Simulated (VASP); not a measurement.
Data:

```yaml
crystal:
  lattice:
    - [0.00000, 3.07334, 3.02792]
    - [3.07334, 0.00000, 3.02792]
    - [3.07334, 3.07334, 0.00000]
  atoms:
    - { symbol: Al, position: [0.25000, 0.25000, 0.25000] }
    - { symbol: Al, position: [0.75000, 0.75000, 0.75000] }
    - { symbol: Au, position: [0.00000, 0.00000, 0.00000] }
```

Calculation: PBE GGA, VASP's PBE PAW potentials (set 64) (plane waves; VASP). Run with 480 eV cut-off, 8×8×8 Γ-centred mesh, first-order Methfessel-Paxton smearing of 0.10 eV, potentials Al Au.

Task: Give the stress tensor in GPa (positive for a compressed cell).

Result: 
```
-2.93   0.00   0.00
 0.00  -2.93   0.00
 0.00   0.00  -2.84
```
The pressure is its mean diagonal, -2.90 GPa.

The compound is AuAl2 in the fluorite structure. This cell was strained or had an atom moved on purpose. The electron count is odd and the run is not spin-polarised, which forces a metal.
